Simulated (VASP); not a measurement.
# ZnH2: band edges, masses and strain, part 7 of 10

Wanted: where the band edges of ZnH2 lie, how heavy the carriers are and how strain moves the gap. The cell is generated by rule, not measured, and may not be a known phase.

VASP 6.6.1, plane waves and PAW; the level of theory is named at each step.

So far, least gap on mesh and path (eV): step 3 (bands on a dense mesh, PBEsol) 1.23; step 5 (bands with spin-orbit coupling, PBEsol, spin-orbit coupling) 1.23; step 8 (bands on the mesh of the strain series, PBEsol) 1.23; step 10 (bands of the strained cell, strain hydrostatic -0.5 %, PBEsol) 1.28.

**12. Bands of the strained cell, strain hydrostatic 0.5 %**

Level of this step: PBEsol; plane waves and PAW (Zn, H); invented cell (VASP).

File INCAR:

```
SYSTEM = ZnH2
PREC = Accurate
ENCUT = 400
EDIFF = 1E-06
NELM = 100
ISMEAR = 0
SIGMA = 0.02
LREAL = .FALSE.
ALGO = Normal
GGA = PS
NBANDS = 20
LORBIT = 11
LWAVE = .FALSE.
LCHARG = .FALSE.
KPAR = 4
ISIF = 2
```

File POSCAR:

```
ZnH2
1.0
    3.0415492086      0.0000000000      0.0000000000
   -1.5207746048      2.6340588816      0.0000000000
    0.0000000000      0.0000000000      5.3979153000
Zn H
1 2
Direct
    0.0000000000      0.0000000000      0.0000000000
    0.3333333330      0.6666666670      0.1579089964
    0.6666666670      0.3333333330      0.8420910036
```

File KPOINTS:

```
Automatic mesh
0
Gamma
10 10 6
0 0 0
```

File KPOINTS_OPT:

```
Line mode
16
Line-mode
Reciprocal
  0.00000000   0.00000000   0.00000000 GAMMA
  0.50000000   0.00000000   0.00000000 M

  0.50000000   0.00000000   0.00000000 M
  0.33333333   0.33333333   0.00000000 K

  0.33333333   0.33333333   0.00000000 K
  0.00000000   0.00000000   0.00000000 GAMMA

  0.00000000   0.00000000   0.00000000 GAMMA
  0.00000000   0.00000000   0.50000000 A

  0.00000000   0.00000000   0.50000000 A
  0.50000000   0.00000000   0.50000000 L

  0.50000000   0.00000000   0.50000000 L
  0.33333333   0.33333333   0.50000000 H

  0.33333333   0.33333333   0.50000000 H
  0.00000000   0.00000000   0.50000000 A

  0.50000000   0.00000000   0.50000000 L
  0.50000000   0.00000000   0.00000000 M

  0.33333333   0.33333333   0.00000000 K
  0.33333333   0.33333333   0.50000000 H
```

Potentials, in the order of the species: Zn and H (PBE family, release 64).

Launch:

```console
mpirun -np 4 vasp_std
```

What it wrote:

```text
[... set-up lines as in an earlier step ...]
 entering main loop
       N       E                     dE             d eps       ncg     rms          rms(c)
DAV:   1     0.609336817661E+02    0.60934E+02   -0.53005E+03  2920   0.647E+02
DAV:   2    -0.299096163067E+01   -0.63925E+02   -0.56895E+02  3004   0.167E+02
DAV:   3    -0.755886016459E+01   -0.45679E+01   -0.45333E+01  3420   0.434E+01
DAV:   4    -0.759662022104E+01   -0.37760E-01   -0.37753E-01  3308   0.419E+00
[...]
DAV:  10    -0.705157007221E+01   -0.25581E-04   -0.11486E-04  3356   0.141E-01    0.151E-02
DAV:  11    -0.705160250687E+01   -0.32435E-04   -0.29270E-05  3088   0.429E-02    0.721E-03
DAV:  12    -0.705160250501E+01    0.18599E-08   -0.18399E-06  3308   0.178E-02
   1 F= -.70516025E+01 E0= -.70516025E+01  d E =-.974201E-27
 Start KPOINTS_OPT (optional k-point list driver)
k-point batch [1-72\144]
       N       E                     dE             ncg
DAV:   1    -0.262853690107E+04   -0.22027E+05     2884
DAV:   2    -0.737541172077E+04   -0.47469E+04     3076
DAV:   3    -0.772148250248E+04   -0.34607E+03     3432
DAV:   4    -0.772440808762E+04   -0.29256E+01     3520
DAV:   5    -0.772441236188E+04   -0.42743E-02     3160
DAV:   6    -0.772441237526E+04   -0.13379E-04     3360
DAV:   7    -0.772441237536E+04   -0.99994E-07     2740
k-point batch [73-144\144]
       N       E                     dE             ncg
DAV:   1    -0.235792288255E+04   -0.36522E+05     2900
DAV:   2    -0.704009982825E+04   -0.46822E+04     3020
DAV:   3    -0.738458655106E+04   -0.34449E+03     3296
DAV:   4    -0.738750237930E+04   -0.29158E+01     3300
DAV:   5    -0.738750579507E+04   -0.34158E-02     3192
DAV:   6    -0.738750580293E+04   -0.78594E-05     3064
DAV:   7    -0.738750580306E+04   -0.13281E-06     2376
```

It took 17 s on 4 MPI ranks of AMD EPYC 7R43, shared host; peak memory 0.63 GiB; 65 s of CPU time.

OUTCAR, selected parts (step 12):

```text
  Total       -2.9103396     -2.9103396     -0.1861946      0.0000000      0.0000000      0.0000000
  in kB     -107.8221164   -107.8221164     -6.8981291      0.0000000      0.0000000      0.0000000
  external PRESSURE =     -74.1807873 kB  Pullay stress =       0.0000000 kB

 POSITION                                       TOTAL-FORCE (eV/Angst)
 -----------------------------------------------------------------------------------
      0.00000      0.00000      0.00000         0.000000      0.000000      0.000000
     -0.00000      1.75604      0.85238        -0.000000      0.000000     -0.000045
      1.52077      0.87802      4.54554         0.000000     -0.000000      0.000045
 -----------------------------------------------------------------------------------
    total drift:                                0.000000      0.000000     -0.000000

  FREE ENERGIE OF THE ION-ELECTRON SYSTEM (eV)
  ---------------------------------------------------
  free  energy   TOTEN  =        -7.0516025050 eV

  energy  without entropy=       -7.0516025050  energy(sigma->0) =       -7.05160251

[... 2 parts as in an earlier step ...]

[... 1 further part left out ...]
[key lines of the parts left out:]
E-fermi :  -2.3369
```

The electronic bands at the labelled points (eV, zero at the valence-band top; v1 is the highest filled band, c1 the lowest empty one):

```tsv
point	v4	v3	v2	v1	c1	c2	c3	c4
Γ	-5.76	-5.72	-5.72	-2.18	4.72	10.49	12.31	14.03
0.47 of the way	-5.79	-5.73	-5.64	-0.97	5.77	6.03	8.91	10.94
M	-5.72	-5.54	-3.68	-1.38	3.70	5.05	9.12	9.59
0.47 of the way	-5.73	-5.71	-3.04	-1.21	2.93	5.50	7.14	9.88
K	-5.88	-5.75	-1.46	-1.46	1.18	7.02	7.16	7.16
0.53 of the way	-5.79	-5.71	-5.49	-0.66	6.01	6.25	6.42	11.39
Γ	-5.76	-5.72	-5.72	-2.18	4.72	10.49	12.31	14.03
0.47 of the way	-5.74	-5.72	-5.72	-2.41	5.49	10.21	12.26	14.06
A	-5.72	-5.72	-5.72	-2.66	6.95	9.20	12.17	12.96
0.53 of the way	-5.77	-5.71	-5.54	-1.09	4.84	7.69	9.78	10.60
L	-5.72	-5.54	-3.64	-1.32	3.36	4.31	9.19	10.26
0.47 of the way	-5.73	-5.71	-3.00	-1.15	2.84	4.76	6.62	10.05
H	-5.88	-5.74	-1.42	-1.42	1.29	6.20	6.49	6.49
0.47 of the way	-5.80	-5.69	-5.22	-0.70	5.22	5.22	9.73	10.38
A	-5.72	-5.72	-5.72	-2.66	6.95	9.20	12.17	12.96
jump to L	-5.72	-5.54	-3.64	-1.32	3.36	4.31	9.19	10.26
0.47 of the way	-5.72	-5.54	-3.66	-1.34	3.50	4.61	9.16	9.96
M	-5.72	-5.54	-3.68	-1.38	3.70	5.05	9.12	9.59
jump to K	-5.88	-5.75	-1.46	-1.46	1.18	7.02	7.16	7.16
0.53 of the way	-5.88	-5.74	-1.44	-1.44	1.24	6.53	6.76	6.76
H	-5.88	-5.74	-1.42	-1.42	1.29	6.20	6.49	6.49
```

Of the projections kept (Zn, H), the largest for each band there; the rest of the weight can lie on other orbitals:

```tsv
point	v4	v3	v2	v1	c1	c2	c3	c4
Γ	Zn 0.98	Zn 1.00	Zn 1.00	H 0.65	Zn 0.91	H 0.80	H 0.64	Zn 0.96
M	Zn 1.00	Zn 1.00	H 0.56	Zn 0.78	Zn 0.57	Zn 0.84	Zn 0.92	Zn 0.78
K	Zn 1.00	Zn 1.00	Zn 0.56	Zn 0.56	Zn 0.98	Zn 0.96	Zn 0.62	Zn 0.62
Γ	Zn 0.98	Zn 1.00	Zn 1.00	H 0.65	Zn 0.91	H 0.80	H 0.64	Zn 0.96
A	Zn 0.98	Zn 1.00	Zn 1.00	H 0.65	H 0.96	Zn 0.72	Zn 0.60	H 0.63
L	Zn 1.00	Zn 1.00	H 0.56	Zn 0.77	Zn 0.60	Zn 0.85	Zn 0.93	Zn 0.68
```

For the least gap on mesh and path, step 8 gave 1.23 eV; this run, with strain hydrostatic 0.5 %, gives 1.18 eV.

**13. Strained cell, atoms relaxed, strain along x -0.5 %**

INCAR: that of step 12 with these lines changed.

```diff
@@ -10,3 +10,3 @@
 GGA = PS
-NBANDS = 20
+NBANDS = 13
 LORBIT = 11
@@ -15,2 +15,5 @@
 KPAR = 4
+IBRION = 2
+NSW = 30
 ISIF = 2
+EDIFFG = -0.003
```

File POSCAR:

```
ZnH2
1.0
    3.0112850374      0.0000000000      0.0000000000
   -1.5056425192      2.6209541110      0.0000000000
    0.0000000000      0.0000000000      5.3710600000
Zn H
1 2
Direct
    0.0000000000      0.0000000000      0.0000000000
    0.3333333330      0.6666666670      0.1599022524
    0.6666666670      0.3333333330      0.8400977476
```

KPOINTS is that of step 12.

Launch:

```console
mpirun -np 4 vasp_std
```

What it wrote:

```text
[... set-up lines as in an earlier step ...]
 entering main loop
       N       E                     dE             d eps       ncg     rms          rms(c)
DAV:   1     0.465886884193E+02    0.46589E+02   -0.59690E+03  4480   0.100E+03
DAV:   2    -0.514275604456E+01   -0.51731E+02   -0.49009E+02  4907   0.200E+02
DAV:   3    -0.762243102530E+01   -0.24797E+01   -0.24744E+01  5242   0.469E+01
DAV:   4    -0.763624724116E+01   -0.13816E-01   -0.13816E-01  4977   0.399E+00
[...]
DAV:  10    -0.709163452174E+01   -0.21721E-04   -0.22820E-04  5499   0.295E-01    0.151E-02
DAV:  11    -0.709166940315E+01   -0.34881E-04   -0.50327E-05  4847   0.971E-02    0.901E-03
DAV:  12    -0.709166925637E+01    0.14678E-06   -0.40569E-06  5147   0.369E-02
   1 F= -.70916693E+01 E0= -.70916693E+01  d E =-.709167E+01
[...]
2 F= -.70916843E+01 E0= -.70916843E+01  d E =-.150116E-04
[...]
3 F= -.70917118E+01 E0= -.70917118E+01  d E =-.424968E-04
[...]
4 F= -.70916970E+01 E0= -.70916970E+01  d E =-.277071E-04
[...]
5 F= -.70917171E+01 E0= -.70917171E+01  d E =-.478864E-04
[...]
reached required accuracy - stopping structural energy minimisation
```

Wall time 28 s (4 MPI ranks); peak memory 0.6 GiB; 1.8 min of CPU time.

From OUTCAR (step 13):

```text
  Total       -2.7574991     -2.7549575     -0.2062239      0.0000000      0.0009310     -0.0000000
  in kB     -104.2208641   -104.1248061     -7.7943208      0.0000000      0.0351893     -0.0000000
  external PRESSURE =     -72.0466637 kB  Pullay stress =       0.0000000 kB

 POSITION                                       TOTAL-FORCE (eV/Angst)
 -----------------------------------------------------------------------------------
      0.00000      0.00000      0.00000        -0.000000      0.000000      0.000000
     -0.00000      1.74971      0.86178        -0.000000      0.000662     -0.001102
      1.50564      0.87125      4.50928         0.000000     -0.000662      0.001102
 -----------------------------------------------------------------------------------
    total drift:                                0.000000      0.000000     -0.000000

  FREE ENERGIE OF THE ION-ELECTRON SYSTEM (eV)
  ---------------------------------------------------
  free  energy   TOTEN  =        -7.0917171428 eV

  energy  without entropy=       -7.0917171428  energy(sigma->0) =       -7.09171714

[... 1 part as in an earlier step ...]

[... 3 further parts left out ...]
[key lines of the parts left out:]
E-fermi :  -2.2819
```

The run keeps the 4 symmetry operations of its start, so it cannot find a distortion of lower symmetry.

Hardly anything moved in the relaxation; the energy changed by under 0.2 meV an atom.

**14. Bands of the strained cell, strain along x -0.5 %**

INCAR: that of step 13 with these lines changed.

```diff
@@ -10,3 +10,3 @@
 GGA = PS
-NBANDS = 13
+NBANDS = 20
 LORBIT = 11
@@ -15,5 +15,2 @@
 KPAR = 4
-IBRION = 2
-NSW = 30
 ISIF = 2
-EDIFFG = -0.003
```

File POSCAR:

```
ZnH2
1.0
    3.0112850374      0.0000000000      0.0000000000
   -1.5056425192      2.6209541110      0.0000000000
    0.0000000000      0.0000000000      5.3710600000
Zn H
1 2
Direct
    0.0000000000      0.0000000000      0.0000000000
    0.3337917656      0.6675835322      0.1604493065
    0.6662082344      0.3324164678      0.8395506935
```

KPOINTS is that of step 13.

File KPOINTS_OPT:

```
Line mode
16
Line-mode
Reciprocal
  0.00000000   0.00000000   0.00000000 GAMMA
 -0.66500417   0.33250208   0.00000000 X

 -0.66500417   0.33250208   0.00000000 X
 -0.50000000   0.00000000   0.00000000 S

 -0.50000000   0.00000000   0.00000000 S
 -0.50000000   0.00000000   0.50000000 R

 -0.50000000   0.00000000   0.50000000 R
 -0.66500417   0.33250208   0.50000000 A

 -0.66500417   0.33250208   0.50000000 A
  0.00000000   0.00000000   0.50000000 Z

  0.00000000   0.00000000   0.50000000 Z
  0.00000000   0.00000000   0.00000000 GAMMA

  0.00000000   0.00000000   0.00000000 GAMMA
  0.00000000  -0.50000000   0.00000000 Y

  0.00000000  -0.50000000   0.00000000 Y
 -0.33499583  -0.33250208   0.00000000 X1

 -0.33499583  -0.33250208   0.00000000 X1
 -0.33499583  -0.33250208   0.50000000 A1

 -0.33499583  -0.33250208   0.50000000 A1
  0.00000000  -0.50000000   0.50000000 T

  0.00000000  -0.50000000   0.50000000 T
  0.00000000  -0.50000000   0.00000000 Y

  0.00000000   0.00000000   0.50000000 Z
  0.00000000  -0.50000000   0.50000000 T
```

Launch:

```console
mpirun -np 4 vasp_std
```

What it wrote:

```text
[... set-up lines as in an earlier step ...]
 entering main loop
       N       E                     dE             d eps       ncg     rms          rms(c)
DAV:   1     0.611526584338E+02    0.61153E+02   -0.53508E+03  6932   0.658E+02
DAV:   2    -0.297292948269E+01   -0.64126E+02   -0.57680E+02  7216   0.168E+02
DAV:   3    -0.759712933009E+01   -0.46242E+01   -0.45870E+01  8072   0.438E+01
DAV:   4    -0.763538414645E+01   -0.38255E-01   -0.38246E-01  7884   0.421E+00
[...]
DAV:  10    -0.709168347018E+01   -0.27850E-04   -0.10793E-04  8056   0.136E-01    0.146E-02
DAV:  11    -0.709171623952E+01   -0.32769E-04   -0.28596E-05  7388   0.393E-02    0.588E-03
DAV:  12    -0.709171636206E+01   -0.12255E-06   -0.15675E-06  7892   0.161E-02
   1 F= -.70917164E+01 E0= -.70917164E+01  d E =-.250156E-26
 Start KPOINTS_OPT (optional k-point list driver)
k-point batch [1-172\192]
       N       E                     dE             ncg
DAV:   1    -0.566872812555E+04   -0.76873E+05     6964
DAV:   2    -0.169203665127E+05   -0.11252E+05     7176
DAV:   3    -0.177354914678E+05   -0.81512E+03     8128
DAV:   4    -0.177422435046E+05   -0.67520E+01     8044
DAV:   5    -0.177422520431E+05   -0.85385E-02     7668
DAV:   6    -0.177422520654E+05   -0.22318E-04     7444
DAV:   7    -0.177422520657E+05   -0.32943E-06     5960
k-point batch [173-192\192]
       N       E                     dE             ncg
DAV:   1     0.648592777693E+05   -0.79292E+04      816
DAV:   2     0.635831055323E+05   -0.12762E+04      856
DAV:   3     0.634896532593E+05   -0.93452E+02      920
DAV:   4     0.634888144397E+05   -0.83882E+00      932
DAV:   5     0.634888134406E+05   -0.99908E-03      908
DAV:   6     0.634888134379E+05   -0.26572E-05      876
DAV:   7     0.634888134379E+05   -0.38272E-07      704
```

It took 32 s on 4 MPI ranks; peak memory 0.93 GiB; 1.9 min of CPU time.

Parts of OUTCAR (step 14):

```text
  Total       -2.7486174     -2.7450780     -0.1936626      0.0000000      0.0013616     -0.0000000
  in kB     -103.8851783   -103.7514047     -7.3195631      0.0000000      0.0514641     -0.0000000
  external PRESSURE =     -71.6520487 kB  Pullay stress =       0.0000000 kB

 POSITION                                       TOTAL-FORCE (eV/Angst)
 -----------------------------------------------------------------------------------
      0.00000      0.00000      0.00000         0.000000      0.000000      0.000000
     -0.00000      1.74971      0.86178        -0.000000      0.000798     -0.001199
      1.50564      0.87125      4.50928         0.000000     -0.000798      0.001199
 -----------------------------------------------------------------------------------
    total drift:                               -0.000000     -0.000000      0.000000

  FREE ENERGIE OF THE ION-ELECTRON SYSTEM (eV)
  ---------------------------------------------------
  free  energy   TOTEN  =        -7.0917163621 eV

  energy  without entropy=       -7.0917163621  energy(sigma->0) =       -7.09171636

[... 1 part as in an earlier step ...]

[... 2 further parts left out ...]
[key lines of the parts left out:]
E-fermi :  -2.2711
```

Within 0.02 Å the cell has space group P-3m1; at a tight tolerance a small distortion makes it C2/m.

**15. Strained cell, atoms relaxed, strain along x 0.5 %**

INCAR: that of step 14 with these lines changed.

```diff
@@ -10,3 +10,3 @@
 GGA = PS
-NBANDS = 20
+NBANDS = 13
 LORBIT = 11
@@ -15,2 +15,5 @@
 KPAR = 4
+IBRION = 2
+NSW = 30
 ISIF = 2
+EDIFFG = -0.003
```

File POSCAR:

```
ZnH2
1.0
    3.0415492086      0.0000000000      0.0000000000
   -1.5207746048      2.6209541110      0.0000000000
    0.0000000000      0.0000000000      5.3710600000
Zn H
1 2
Direct
    0.0000000000      0.0000000000      0.0000000000
    0.3333333330      0.6666666670      0.1599022524
    0.6666666670      0.3333333330      0.8400977476
```

KPOINTS is that of step 14.

Launch:

```console
mpirun -np 4 vasp_std
```

What it wrote:

```text
[... set-up lines as in an earlier step ...]
 entering main loop
       N       E                     dE             d eps       ncg     rms          rms(c)
DAV:   1     0.459962201556E+02    0.45996E+02   -0.59613E+03  4480   0.100E+03
DAV:   2    -0.511701866346E+01   -0.51113E+02   -0.48614E+02  4852   0.199E+02
DAV:   3    -0.759434095903E+01   -0.24773E+01   -0.24715E+01  5302   0.467E+01
DAV:   4    -0.760875506032E+01   -0.14414E-01   -0.14413E-01  4942   0.409E+00
[...]
DAV:  10    -0.706524203641E+01   -0.20509E-04   -0.23032E-04  5448   0.295E-01    0.154E-02
DAV:  11    -0.706527570455E+01   -0.33668E-04   -0.48250E-05  4872   0.964E-02    0.929E-03
DAV:  12    -0.706527558253E+01    0.12201E-06   -0.40684E-06  5177   0.362E-02
   1 F= -.70652756E+01 E0= -.70652756E+01  d E =-.706528E+01
[...]
2 F= -.70652962E+01 E0= -.70652962E+01  d E =-.206553E-04
[...]
3 F= -.70653345E+01 E0= -.70653345E+01  d E =-.589051E-04
[...]
4 F= -.70653106E+01 E0= -.70653106E+01  d E =-.350500E-04
[...]
5 F= -.70653414E+01 E0= -.70653414E+01  d E =-.658234E-04
[...]
reached required accuracy - stopping structural energy minimisation
```

It took 36 s on 4 MPI ranks; peak memory 0.63 GiB.

Parts of OUTCAR (step 15):

```text
  Total       -2.8508532     -2.8572629     -0.1907651      0.0000000     -0.0018503      0.0000000
  in kB     -106.6770937   -106.9169397     -7.1383076      0.0000000     -0.0692377      0.0000000
  external PRESSURE =     -73.5774470 kB  Pullay stress =       0.0000000 kB

 POSITION                                       TOTAL-FORCE (eV/Angst)
 -----------------------------------------------------------------------------------
      0.00000      0.00000      0.00000        -0.000000      0.000000      0.000000
     -0.00000      1.74488      0.85522         0.000000     -0.001041      0.001073
      1.52077      0.87607      4.51584        -0.000000      0.001041     -0.001073
 -----------------------------------------------------------------------------------
    total drift:                               -0.000000     -0.000000      0.000000

  FREE ENERGIE OF THE ION-ELECTRON SYSTEM (eV)
  ---------------------------------------------------
  free  energy   TOTEN  =        -7.0653414059 eV

  energy  without entropy=       -7.0653414059  energy(sigma->0) =       -7.06534141

[... 2 parts as in an earlier step ...]

[... 2 further parts left out ...]
[key lines of the parts left out:]
E-fermi :  -2.3570
```

Hardly anything moved in the relaxation; the energy changed by under 0.2 meV an atom.

(Part 7 of 10 ends here.)

[Lines on the potential files, build, host, timing and source positions are cut from VASP's logs without a mark.]

[Logs are printed without paths, hosts, clocks, repeated set-up lines and the standing remarks that a program may print on its own settings, such as how far it seeks lower states.]

[Hosts, paths, dates, database ids (printed as entryN), source tags and the programs' standing remarks are cut or masked in the printed files.]

[In band tables of VASP the shares of atoms and orbitals are scaled to a sum of 1 inside the atoms' spheres.]
